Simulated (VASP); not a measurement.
Computed with PBE GGA, VASP's PBE PAW potentials (set 64) (plane waves; VASP).

Input for VASP

### POSCAR
```
Ni3Al
1
    3.5670878516     0.0000000000    -0.0000000000
    0.0000000000     3.5670878516     0.0000000000
    0.0000000000     0.0000000000     3.5670878516
Al Ni
1 3
Direct
  0.0000000000   0.0000000000   0.0000000000
  0.0000000000   0.5000000000   0.5000000000
  0.5000000000   0.0000000000   0.5000000000
  0.5000000000   0.5000000000   0.0000000000
```

### INCAR
```
! general
SYSTEM  = Ni3Al
PREC    = Accurate
ENCUT   = 520   ! plane-wave cut-off (eV)
LREAL   = F
LASPH   = T   ! aspherical one-centre terms
ICHARG  = 11   ! fixed density

! electronic loop
EDIFF   = 1E-7   ! SCF stop (eV)
NELM    = 100   ! most electronic steps
ALGO    = Normal
LMAXMIX = 4   ! l cut-off of mixed one-centre charges

! smearing
ISMEAR  = 0   ! Gaussian
SIGMA   = 0.05   ! width (eV)

! functional
GGA     = PE   ! PBE

! spin
ISPIN   = 2   ! spin-polarised
MAGMOM  = -0.0 3*0.3

! output
LWAVE   = F
LCHARG  = F
LORBIT  = 11   ! lm-projected
```

File KPOINTS:
```
k-points along high-symmetry lines
15
Line-mode
Reciprocal
  0.000000   0.000000   0.000000 ! GAMMA
  0.000000   0.500000   0.000000 ! X

  0.000000   0.500000   0.000000 ! X
  0.500000   0.500000   0.000000 ! M

  0.500000   0.500000   0.000000 ! M
  0.000000   0.000000   0.000000 ! GAMMA

  0.000000   0.000000   0.000000 ! GAMMA
  0.500000   0.500000   0.500000 ! R

  0.500000   0.500000   0.500000 ! R
  0.000000   0.500000   0.000000 ! X

  0.500000   0.500000   0.500000 ! R
  0.500000   0.500000   0.000000 ! M
```

POTCAR, in this order: Al Ni (PBE.64 set). Program: vasp_std. Read from the step before: CHGCAR.

Output of the run:

**OSZICAR**
```
       N       E                     dE             d eps       ncg     rms          rms(c)
DAV:   1     0.184595402584E+03    0.18460E+03   -0.15111E+04  7224   0.214E+03
DAV:   2    -0.116377199806E+02   -0.19623E+03   -0.19021E+03  7208   0.364E+02
DAV:   3    -0.204892184765E+02   -0.88515E+01   -0.82813E+01  7744   0.103E+02
DAV:   4    -0.206698792428E+02   -0.18066E+00   -0.17884E+00  8524   0.132E+01
DAV:   5    -0.206752755752E+02   -0.53963E-02   -0.53939E-02  9008   0.207E+00
DAV:   6    -0.206755616083E+02   -0.28603E-03   -0.28603E-03 10300   0.421E-01
DAV:   7    -0.206755663461E+02   -0.47377E-05   -0.47376E-05  9164   0.439E-02
DAV:   8    -0.206755664649E+02   -0.11880E-06   -0.11876E-06  6244   0.512E-03
DAV:   9    -0.206755664675E+02   -0.26484E-08   -0.20748E-08  5512   0.155E-03
   1 F= -.20675566E+02 E0= -.20673459E+02  d E =-.421429E-02  mag=     0.7114
```

**OUTCAR**
```



 magnetization (x)

# of ion       s       p       d       tot
------------------------------------------
    1       -0.002  -0.006   0.000  -0.008
    2       -0.004  -0.008   0.362   0.349
    3       -0.004  -0.008   0.362   0.349
    4       -0.004  -0.008   0.362   0.349
--------------------------------------------------
tot         -0.015  -0.031   1.087   1.040
```
(Selected blocks of OUTCAR.)

File OUTCAR:
```
 val. band max:        9.4835030155   @ k =   0.3214   0.5000   0.3214

 cond. band min:       9.4996839684   @ k =   0.3571   0.5000   0.3571



 spin component 1

 k-point     1 :       0.0000    0.0000    0.0000
  band No.  band energies     occupation
      1      -0.4858      1.00000
      2       5.1608      1.00000
      3       5.8172      1.00000
      4       5.8172      1.00000
      5       6.1557      1.00000
      6       6.1557      1.00000
      7       6.1557      1.00000
      8       8.0494      1.00000
      9       8.0494      1.00000
     10       8.0494      1.00000
     11       8.8600      1.00000
     12       8.8600      1.00000
     13       9.1511      1.00000
     14       9.3192      1.00000
     15       9.3192      1.00000
     16       9.3192      1.00000
     17      10.2992      0.00000
     18      10.2992      0.00000
     19      10.2992      0.00000
     20      15.9385      0.00000

 k-point     2 :       0.0000    0.0357    0.0000
  band No.  band energies     occupation
      1      -0.4703      1.00000
      2       5.1660      1.00000
      3       5.8081      1.00000
      4       5.8270      1.00000
      5       6.1583      1.00000
      6       6.1583      1.00000
      7       6.1593      1.00000
      8       8.0406      1.00000
      9       8.0406      1.00000
     10       8.0454      1.00000
     11       8.8514      1.00000
     12       8.8602      1.00000
     13       9.1455      1.00000
     14       9.2745      1.00000
     15       9.2745      1.00000
     16       9.3193      1.00000
     17      10.2268      0.00000
     18      10.3640      0.00000
     19      10.3640      0.00000
     20      15.9463      0.00000

 k-point     3 :       0.0000    0.0714    0.0000
  band No.  band energies     occupation
      1      -0.4237      1.00000
      2       5.1806      1.00000
      3       5.7804      1.00000
      4       5.8561      1.00000
...
```

The density is held fixed in this step, so its total energy and stress have no physical meaning. The site moments are summed over the k-points of the band path alone, not a uniform mesh, so they don't give the true moments: they add up to 1.040 μB, while the fixed density holds 0.7114 μB per cell. Ni3Al is a metal: the "val. band max" and "cond. band min" are only the highest filled and lowest empty levels found on the path, not the edges of a gap.

The compound is Ni3Al in the L1_2 structure. It was relaxed first.
